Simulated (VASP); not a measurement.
A cell of ZrH2 (space group Fm-3m) near equilibrium:

```
CELL_PARAMETERS angstrom
      0.00000     2.39409     2.39409
      2.39409     0.00000     2.39409
      2.39409     2.39409     0.00000
ATOMIC_POSITIONS crystal
  Zr 0.00000 0.00000 0.00000
  H  0.75000 0.75000 0.75000
  H  0.25000 0.25000 0.25000
```

These are r2SCAN meta-GGA, VASP's PBE PAW potentials (set 64) (plane waves; VASP) values and carry that method's errors.

| run | ΔE (meV/atom) | σxx | σyy | σzz | largest shear component, with its sign (GPa) | largest force (eV/Å) |
|---|---|---|---|---|---|---|
| as it is | 0.0 | 0.79 | 0.79 | 0.79 | 0.00 | 0.000 |
| after one change | 41.4 | 16.40 | 16.40 | 16.40 | 0.00 | 0.000 |
Stress is in GPa, positive when the cell is compressed.

Problem. Which change was made?
A) isotropic strain of -3.0 %
B) atom 3 (H) moved by -0.025 Å along z
C) isotropic strain of -4.0 %
D) atom 1 (Zr) moved by -0.100 Å along z

Solution. A, isotropic strain of -3.0 %

The structure comes from a computed database's ZrH2 entry (Fm-3m); how it stands against other phases isn't given here.
